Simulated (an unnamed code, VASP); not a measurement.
# AlN: VASP beside the unnamed code

Wanted: the spread between two codes on one cell, functional and k mesh. Of the first pair: The structure shown is the start of the unnamed-code relaxation below; VASP solves that cell, so the two are compared at the walk's first step.

Method: plane waves, with VASP 6.6.1 beside it; LDA, in the unnamed code.

### Step 1. The structure

It takes space group P6_3mc (No. 186, hexagonal). Conventional cell: a = 3.130 Å, b = 3.130 Å, c = 5.020 Å, α = 90.00°, β = 90.00°, γ = 120.00°. Al has 4 N at 1.90 to 1.92 Å nearest. Nearest to N lie 4 Al at 1.90 to 1.92 Å. Farther neighbours and most contacts between anions are not listed.

### Step 2. The unnamed code: relaxation, LDA

The unnamed code runs on its default PAW (the set named soft_2) files.

The two programs are compared at the cell with which this relaxation starts, whose forces are those of its first step.

Contents of input.yaml:

```yaml
crystal:
  lattice:
    - [3.13, 0.0, 0.0]
    - [-1.565, 2.7106595138, 0.0]
    - [0.0, 0.0, 5.02]
  atoms:
    - { symbol: Al, position: [0.3333333333, 0.6666666667, 0.0] }
    - { symbol: "N", position: [0.3333333333, 0.6666666667, 0.382] }
    - { symbol: Al, position: [0.6666666667, 0.3333333333, 0.5] }
    - { symbol: "N", position: [0.6666666667, 0.3333333333, 0.882] }
kpoints:
  mp_grid: { grid: [8, 8, 6] }
scf:
  occupations: { method: fixed }
  max_iter: 120
hamiltonian:
  xc: lda
output: {}
relax:
  f_tol: 0.01
  max_steps: 40
  cell: { fix: [a, b, angles] }
```

Started as:

```
dft run input.yaml --threads 4 --pin off --max-ram 16384MiB --backend cpu --events-out ev --progress --plain --runs-dir out
```

Numbers of over 12 decimals in the logs are rounded to 6 here.

Log:

```text
Engine: dft, aarch64-unknown-linux-gnu
Pseudopotentials: kind: paw
Pseudopotential: Al, paw, valence charge 3, recommended cutoff 420 eV (normal), Al.paw
Pseudopotential: N, paw, valence charge 5, recommended cutoff 420 eV (normal), N.paw
Functional definition: SPW92
  exchange = slater_x
  correlation = pw_c
Crystal: 4 atoms, lattice volume = 42.592 Å³
Basis set: ecut = 420 eV, 833 PW (Γ)
Bands: 12, of which v1, the nominal top of the filled ones, is band 8 counted from 1 (7 counted from 0)
Symmetry: 12 space group operations
Space group: P63mc (ITA 186), of the structure as read, at distance tolerance 3.5e-5 Å
k-points: 40 of 384 (time reversal used)
Non-local potential: Al, projectors of the file, l = 0: 2, l = 1: 2, l = 2: 1
Non-local potential: N, projectors of the file, l = 0: 2, l = 1: 2, l = 2: 1
PAW form: soft (Blöchl's): semilocal exchange-correlation on the pseudo side does not see the compensation charge
PAW frozen core: Al, regenerated for the run's functional, and the local potential with it (the file was generated under x = pbe(κ = 0.804, μ = 0.219515), c = pbe(β = 0.066725))
PAW frozen core: N, regenerated for the run's functional, and the local potential with it (the file was generated under x = pbe(κ = 0.804, μ = 0.219515), c = pbe(β = 0.066725))
PAW one-centre angular grid: Al, 110 points (default); XC on 64 Gauss nodes
PAW one-centre angular grid: N, 110 points (default); XC on 64 Gauss nodes
Initial density: superposition of atomic densities (neutral atoms: chi_scale 0, normalization atom), corrected by the library's trained network
Initial wavefunctions: pseudopotential atomic-orbital guess
Functional: x = slater, c = lda
SCF iter   1: F=—  HF=-1779.680979 eV  |F-HF|=—  |Δ(HF+E_count)|=         —  Δρ=9.23e-3  dr2=4.22e-2  ethr=1.77e-3  ⟨swp⟩=4.9  Hψ=2661  notcnv=0  defer=71
preconditioner: auto → none  [insulator: Δε(μ)=3.973 eV  Ē_g=12.752 eV  n_scr=2 (ndim 8)  ℏωp=22.8 eV  f_vac=0.000  ε∞_Penn≈4.2]
SCF iter   2: F=—  HF=-1779.670379 eV  |F-HF|=—  |Δ(HF+E_count)|=   1.06e-2  Δρ=5.14e-3  dr2=6.62e-3  ethr=2.64e-4  ⟨swp⟩=2.5  Hψ=1132  notcnv=0  defer=80
SCF iter   3: F=—  HF=-1779.668263 eV  |F-HF|=—  |Δ(HF+E_count)|=   2.12e-3  Δρ=1.47e-3  dr2=3.93e-4  ethr=4.14e-5  ⟨swp⟩=2.0  Hψ=803  notcnv=0  defer=80
SCF iter   4: F=—  HF=-1779.668078 eV  |F-HF|=—  |Δ(HF+E_count)|=   1.85e-4  Δρ=1.14e-4  dr2=2.20e-6  ethr=2.46e-6  ⟨swp⟩=2.7  Hψ=834  notcnv=0  defer=80
SCF iter   5: F=—  HF=-1779.668078 eV  |F-HF|=—  |Δ(HF+E_count)|=   3.50e-7  Δρ=7.08e-6  dr2=8.15e-9  ethr=1.37e-8  ⟨swp⟩=2.0  Hψ=800  notcnv=0  defer=2
SCF iter   6: F=-1779.668078 eV  HF=-1779.668078 eV  |F-HF|=4.50e-11  |Δ(HF+E_count)|=   1.86e-9  Δρ=7.55e-7  dr2=1.24e-10  ethr=5.10e-11  ⟨swp⟩=1.6  Hψ=1442  notcnv=0
SCF 1 converged in 6 iterations: F = -1779.668078 eV  dr2 = 1.24e-10
  greatest PAW one-centre occupation: 0.779 electrons in one spin orbital (limit 2), on the N atom at site 3 (counted from 0), in its partial waves of l = 0
relax step   1: F+E_penalty+E_count = -1779.66807810 eV  Δ(F+E_penalty+E_count) = +0.000e0 eV  max|allowed force component| = 3.837e-2 eV/Å  Δτ_max = 0.0000 Å  P = -8.136 GPa  Ω = 42.592 Å³  fix = [a, b, alpha, beta, gamma]  reactions: a -8.059, b -8.059 GPa  (6 SCF iters, dr2 threshold 1.00e-7 eV, accepted)
[...]
relax step   3: F+E_penalty+E_count = -1779.69655990 eV  Δ(F+E_penalty+E_count) = -5.536e-3 eV  max|allowed force component| = 1.140e-3 eV/Å  Δτ_max = 0.0035 Å  P = -3.965 GPa  Ω = 41.616 Å³  energy of the carried Pulay correction = +4.014e-3 eV  fix = [a, b, alpha, beta, gamma]  reactions: a -5.955, b -5.955 GPa  (4 SCF iters, dr2 threshold 4.00e-7 eV, accepted)
[...]
relax step   4: F+E_penalty+E_count = -1779.69334067 eV  Δ(F+E_penalty+E_count) = +3.219e-3 eV  max|allowed force component| = 1.261e-3 eV/Å  Δτ_max = 0.0000 Å  P = -4.101 GPa  Ω = 41.616 Å³  fix = [a, b, alpha, beta, gamma]  reactions: a -6.037, b -6.037 GPa  stress off target by 2.30e-1 GPa on what of the cell is left free  SCF on the basis re-selected at this cell (its energy is not comparable with the rows above)  (5 SCF iters)
[...]
relax step   5: F+E_penalty+E_count = -1779.69347935 eV  Δ(F+E_penalty+E_count) = -1.387e-4 eV  max|allowed force component| = 2.285e-3 eV/Å  Δτ_max = 0.0003 Å  P = -3.974 GPa  Ω = 41.587 Å³  energy of the carried Pulay correction = +1.168e-4 eV  fix = [a, b, alpha, beta, gamma]  reactions: a -5.967, b -5.967 GPa  (4 SCF iters, dr2 threshold 1.32e-7 eV, accepted)
[...]
relax step   6: F+E_penalty+E_count = -1779.69335761 eV  Δ(F+E_penalty+E_count) = +1.217e-4 eV  max|allowed force component| = 2.266e-3 eV/Å  Δτ_max = 0.0000 Å  P = -3.976 GPa  Ω = 41.587 Å³  fix = [a, b, alpha, beta, gamma]  reactions: a -5.968, b -5.968 GPa  stress off target by 7.49e-3 GPa on what of the cell is left free  SCF on the basis re-selected at this cell (its energy is not comparable with the rows above)  (4 SCF iters)
basis re-selected at this cell: Δ(F+E_penalty+E_count) = +1.217e-4 eV, ΔP = -0.002 GPa vs the last step (what re-selecting the basis moved, of the pressure what is left beyond the Pulay correction that the steps carried, after the strain that the cell walked since its last selection, with what the two solves' SCF thresholds leave and, on support functions, any second-order correction that the steps lacked; it is no m [...]
SCF converged after 4 iterations
Free energy (F): -1779.693358 eV
Harris-Foulkes:  -1779.693358 eV  (|F-HF|=1.14e-12)
Internal energy: -1779.693358 eV  (E = F + TS)
E sigma→0 (E₀):  -1779.693358 eV
Fermi energy:    7.041457 eV
--- Per-component energies (eV) ---
  E_band       = 27.040746
  E_kinetic    = 317.894623
  E_local      = -448.681844  (includes V_loc(G=0)·N_el)
  E_nonlocal   = 114.840488
  E_hartree    = 153.705089
  E_xc         = -201.187032
  E_vxc        = -215.178107  (∫ρ·V_xc dr)
  E_paw        = -1123.912247  (= ΣΔE_a)
  E_vpaw       = -49.244777  (= ΣTr[D̂ρ^β])
  E_aug_tail   = 0.000182  (compensation charges beyond the density's cutoff)
  E_ewald      = -592.624137
  E_core_change = 0.271521  (= ΣΔE_core)
  E_smearing   = -0.000000  (= −TS)
  E_closure    = -0.000000  (closes the sum)
  Σ components = -1779.693358   (vs F -1779.693358, Δ=0.00e0)
--- Forces (eV/Å), atoms counted from 1 ---
  atom   1  Al    -0.00000000    -0.00000000    -0.00226429
  atom   2  N      0.00000000    -0.00000000     0.00226699
  atom   3  Al    -0.00000000     0.00000000    -0.00226429
  atom   4  N     -0.00000000     0.00000000     0.00226699
  max |Σ_I F_I| component: 5.40e-6 eV/Å
--- Stress (GPa, compression-positive) ---
       -5.967770       0.000000      -0.000000
       -0.000000      -5.967770      -0.000000
       -0.000000      -0.000000       0.007489
  P = ⅓ Tr σ = -3.9760 GPa (-39.760 kbar)
--- Relaxed structure (4 steps of the walk, 4 accepted, 2 SCFs on fresh bases) ---
  F+E_penalty+E_count = -1779.69335761 eV   max|allowed force component| = 2.266e-3 eV/Å   (the final SCF, on the basis selected at the relaxed cell)
  cell:  # Å, volume = 41.5874 Å³
    - [3.130000, 0, 0]
    - [-1.565000, 2.710660, 0]
    - [0, 0, 4.901651]
  atoms:
    - { symbol: Al, position: [0.333333, 0.666667, -0.00200456] }
    - { symbol: N, position: [0.333333, 0.666667, 0.384005] }
    - { symbol: Al, position: [0.666667, 0.333333, 0.497995] }
    - { symbol: N, position: [0.666667, 0.333333, 0.884005] }
```

Run time: 2.4 s. Hardware: 4 threads of Arm Neoverse V2, shared host; peak memory 0.31 GiB.

### Step 3. VASP: single point, LDA, start cell, pair 1

The same cell, functional (in two slightly different forms) and mesh now go to VASP, with its own data sets.

Lines of VASP's logs that name or quote its potential files are left out.

Contents of INCAR:

```
SYSTEM = AlN
PREC = Accurate
ENCUT = 520
EDIFF = 1E-06
NELM = 120
ISMEAR = 0
SIGMA = 0.01
LREAL = .FALSE.
ALGO = Normal
GGA = CA
NBANDS = 14
LORBIT = 11
LWAVE = .FALSE.
LCHARG = .FALSE.
ISIF = 2
LASPH = .TRUE.
GGA_COMPAT = .FALSE.
EFERMI = MIDGAP
```

Contents of POSCAR:

```
AlN
1.0
    3.1300000000      0.0000000000      0.0000000000
   -1.5650000000      2.7106600000      0.0000000000
    0.0000000000      0.0000000000      5.0200000000
Al N
2 2
Direct
    0.3333332104      0.6666664207      0.0000000000
    0.6666666052      0.3333332104      0.5000000000
    0.3333332104      0.6666664207      0.3820000000
    0.6666666052      0.3333332104      0.8820000000
```

Contents of KPOINTS:

```
Automatic mesh
0
Gamma
8 8 6
0 0 0
```

The projector-augmented-wave data sets are Al and N (LDA family, release 64).

Started as:

```
mpirun -np 1 vasp_std
```

Log:

```text
[banner, memory and clock lines left out]
running    1 mpi-ranks, on    1 nodes
 distrk:  each k-point on    1 cores,    1 groups
 distr:  one band on    1 cores,    1 groups

 POSCAR found type information on POSCAR AlN
 POSCAR found :  2 types and       4 ions
 LDA part: xc-table for (Slater(with rela. corr.)+CA(PZ))
 , standard interpolation
 POSCAR, INCAR and KPOINTS ok, starting setup
 FFT: planning ... GRIDC
 FFT: planning ... GRID_SOFT
 FFT: planning ... GRID
 WAVECAR not read
 entering main loop
       N       E                     dE             d eps       ncg     rms          rms(c)
DAV:   1     0.454757429262E+02    0.45476E+02   -0.76381E+03  1120   0.103E+03
DAV:   2    -0.339938062642E+02   -0.79470E+02   -0.72504E+02  1552   0.196E+02
DAV:   3    -0.377426395437E+02   -0.37488E+01   -0.37285E+01  1486   0.442E+01
DAV:   4    -0.377666087952E+02   -0.23969E-01   -0.23964E-01  1270   0.426E+00
DAV:   5    -0.377668498226E+02   -0.24103E-03   -0.24102E-03  1462   0.425E-01    0.121E+01
DAV:   6    -0.329057510563E+02    0.48611E+01   -0.14132E+01  1264   0.272E+01    0.435E+00
DAV:   7    -0.328621313410E+02    0.43620E-01   -0.61353E-01  1336   0.521E+00    0.276E+00
DAV:   8    -0.328062289945E+02    0.55902E-01   -0.82338E-02  1282   0.261E+00    0.382E-01
DAV:   9    -0.328020212310E+02    0.42078E-02   -0.10733E-02  1492   0.733E-01    0.223E-01
DAV:  10    -0.328022050202E+02   -0.18379E-03   -0.87080E-04  1270   0.195E-01    0.114E-01
DAV:  11    -0.328021490280E+02    0.55992E-04   -0.11973E-04  1402   0.858E-02    0.217E-02
DAV:  12    -0.328021485299E+02    0.49815E-06   -0.22546E-06  1260   0.123E-02
   1 F= -.32802149E+02 E0= -.32802149E+02  d E =0.000000E+00
```

[end of part 1 of 2]

[Lines on the potential files, build, host, timing and source positions are cut from VASP's logs without a mark.]

[Logs are printed without paths, hosts, clocks, repeated set-up lines and the standing remarks that a program may print on its own settings, such as how far it seeks lower states.]

[Hosts, paths, dates, database ids (printed as entryN), source tags and the programs' standing remarks are cut or masked in the printed files.]

[VASP runs that did not converge can be left out without a line of their own.]
